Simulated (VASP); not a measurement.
Computed with PBE GGA, VASP's PBE PAW potentials (set 64) (plane waves; VASP 6.6.1).

VASP ran on this input.

File POSCAR:
```
Os
8.8866380
  0.1529521063  -0.2598596905   0.0000000000
  0.1529521063   0.2598596905   0.0000000000
  0.0000000000   0.0000000000   0.5000000000
Os
2
Cartesian
  0.1529521063   0.0866200701   0.1250000000
  0.1554079053  -0.0866200701   0.3750000000
```

**KPOINTS**
```
kpoints
0
G
 14 14 8
0 0 0
```

INCAR:
```
SYSTEM = Os
PREC = Accurate
ENCUT = 400
EDIFF = 1E-6
NELM = 100
ALGO = Normal
LREAL = .FALSE.
LASPH = .TRUE.
ISMEAR = 1
SIGMA = 0.1
GGA = PE
LMAXMIX = 6
LWAVE = .FALSE.
LCHARG = .FALSE.
ISIF = 2
```

POTCAR, in this order: Os (PBE.64 set). Program: vasp_std.

Output of the run:

**OUTCAR**
```
 ion  position               nearest neighbor table
   1  0.333  0.667  0.250-   2 2.70   2 2.70   2 2.70   2 2.70   2 2.73   2 2.73
   2  0.675  0.341  0.750-   1 2.70   1 2.70   1 2.70   1 2.70   1 2.73   1 2.73
  LATTYP: Found a base centered orthorhombic cell.
 ALAT       =     2.7184600000
 B/A-ratio  =     1.6989611765
 C/A-ratio  =     1.6344985764
 Subroutine PRICEL returns:
 Original cell was already a primitive cell.
 Subroutine GETGRP returns: Found  4 space group operations
The static configuration has the point symmetry C_1 .
 The point group associated with its full space group is C_2h.
The dynamic configuration has the point symmetry C_1 .
 Subroutine INISYM returns: Found  4 space group operations
 Subroutine IBZKPT returns following result:
 Found    500 irreducible k-points:

 Following reciprocal coordinates:
            Coordinates               Weight
  0.000000  0.000000  0.000000      1.000000
  0.071429  0.000000  0.000000      2.000000
  0.000000  0.071429  0.000000      2.000000
  0.142857  0.000000  0.000000      2.000000
  0.000000  0.142857  0.000000      2.000000
  0.214286  0.000000  0.000000      2.000000
  0.000000  0.214286  0.000000      2.000000
  0.285714  0.000000  0.000000      2.000000
  0.000000  0.285714  0.000000      2.000000
  0.357143  0.000000  0.000000      2.000000
  0.000000  0.357143  0.000000      2.000000
  0.428571  0.000000  0.000000      2.000000
  0.000000  0.428571  0.000000      2.000000
  0.500000  0.000000  0.000000      1.000000
  0.000000  0.500000  0.000000      1.000000
  0.071429  0.071429  0.000000      2.000000
  0.142857  0.071429  0.000000      2.000000
  0.071429  0.142857  0.000000      2.000000
  0.214286  0.071429  0.000000      2.000000
  0.071429  0.214286  0.000000      2.000000
  0.285714  0.071429  0.000000      2.000000
...
```

### OSZICAR
```
       N       E                     dE             d eps       ncg     rms          rms(c)
DAV:   1     0.811119414305E+02    0.81112E+02   -0.65792E+03 12024   0.103E+03
DAV:   2    -0.184451273535E+02   -0.99557E+02   -0.89789E+02 13232   0.362E+02
DAV:   3    -0.236689910247E+02   -0.52239E+01   -0.48696E+01 14200   0.681E+01
DAV:   4    -0.237879008428E+02   -0.11891E+00   -0.11754E+00 13128   0.973E+00
DAV:   5    -0.237892514507E+02   -0.13506E-02   -0.13494E-02 13948   0.873E-01    0.237E+01
DAV:   6    -0.227220574402E+02    0.10672E+01   -0.11392E+00 12816   0.972E+00    0.110E+01
DAV:   7    -0.223961636319E+02    0.32589E+00   -0.83379E-01 13536   0.820E+00    0.476E-01
DAV:   8    -0.223905967605E+02    0.55669E-02   -0.74469E-03 12184   0.716E-01    0.297E-01
DAV:   9    -0.223883130564E+02    0.22837E-02   -0.16115E-03 13076   0.475E-01    0.579E-02
DAV:  10    -0.223883520080E+02   -0.38952E-04   -0.69781E-05 13264   0.842E-02    0.102E-02
DAV:  11    -0.223883196291E+02    0.32379E-04   -0.70779E-06 12468   0.317E-02    0.862E-04
DAV:  12    -0.223883188495E+02    0.77957E-06   -0.13211E-07  6352   0.406E-03
   1 F= -.22388319E+02 E0= -.22388301E+02  d E =-.535607E-04
```

**OUTCAR**
```
------------------------ aborting loop because EDIFF is reached ----------------------------------------
  FORCE on cell =-STRESS in cart. coord.  units (eV):
  Direction    XX          YY          ZZ          XY          YZ          ZX
  --------------------------------------------------------------------------------------
  Total        2.5120238      4.3241455     -1.5120897     -0.0691476      0.0000000      0.0000000
  in kB      144.2870958    248.3728009    -86.8522948     -3.9717431      0.0000000      0.0000000
  external PRESSURE =     101.9358673 kB  Pullay stress =       0.0000000 kB
  volume of cell :       27.89
      direct lattice vectors                 reciprocal lattice vectors
     1.359230000 -2.309279000  0.000000000     0.367855330 -0.216517796  0.000000000
     1.359230000  2.309279000  0.000000000     0.367855330  0.216517796  0.000000000
     0.000000000  0.000000000  4.443319000     0.000000000  0.000000000  0.225056990
 POSITION                                       TOTAL-FORCE (eV/Angst)
 -----------------------------------------------------------------------------------
      1.35923      0.76976      1.11083         0.172713      0.066725     -0.000000
      1.38105     -0.76976      3.33249        -0.172713     -0.066725      0.000000
 -----------------------------------------------------------------------------------
    total drift:                               -0.000004     -0.000000     -0.000000
  FREE ENERGIE OF THE ION-ELECTRON SYSTEM (eV)
  ---------------------------------------------------
  free  energy   TOTEN  =       -22.3883188495 eV

  energy  without entropy=      -22.3882652888  energy(sigma->0) =      -22.38830100
```
(Selected blocks of OUTCAR.)

**OUTCAR**
```
 val. band max:        9.5270315039   @ k =   0.0714   0.2143  -0.2500

 cond. band min:       9.5364363546   @ k =   0.1429  -0.2857  -0.1250


 Fermi energy:         9.5363791707

 k-point     1 :       0.0000    0.0000    0.0000
  band No.  band energies     occupation
      1      -1.4582      2.00000
      2       1.6229      2.00000
      3       6.1935      2.00000
      4       6.2831      2.00000
      5       6.7279      2.00000
      6       7.0265      2.00000
      7       7.4385      2.00000
      8       8.2592      2.00000
      9       8.4426      2.00000
     10       9.0526      2.00000
     11      11.1255     -0.00000
     12      11.3337     -0.00000

 k-point     2 :       0.0714    0.0000    0.0000
  band No.  band energies     occupation
      1      -1.2454      2.00000
      2       1.8230      2.00000
      3       5.8692      2.00000
      4       6.5672      2.00000
      5       6.8844      2.00000
      6       6.9836      2.00000
      7       7.5510      2.00000
      8       7.8914      2.00000
      9       8.2890      2.00000
     10       8.4303      2.00000
     11      11.2716     -0.00000
     12      12.2824      0.00000

 k-point     3 :       0.0000    0.0714    0.0000
  band No.  band energies     occupation
      1      -1.2459      2.00000
      2       1.8199      2.00000
      3       5.8854      2.00000
      4       6.5799      2.00000
      5       6.8844      2.00000
      6       6.9343      2.00000
      7       7.5741      2.00000
      8       7.9159      2.00000
      9       8.1805      2.00000
     10       8.4918      2.00000
     11      11.4128     -0.00000
     12      12.1625      0.00000

 k-point     4 :       0.1429    0.0000    0.0000
  band No.  band energies     occupation
      1      -0.6384      2.00000
      2       2.3533      2.00000
      3       5.4143      2.00000
      4       6.5514      2.00000
      5       6.6663      2.00000
      6       7.1903      2.00000
...
```

Unless said otherwise, spin-orbit coupling is left out, though it shifts the bands of the heavy elements here.

The compound is Os in the hcp structure. The cell was not relaxed at this level, atoms are displaced from their ideal sites.
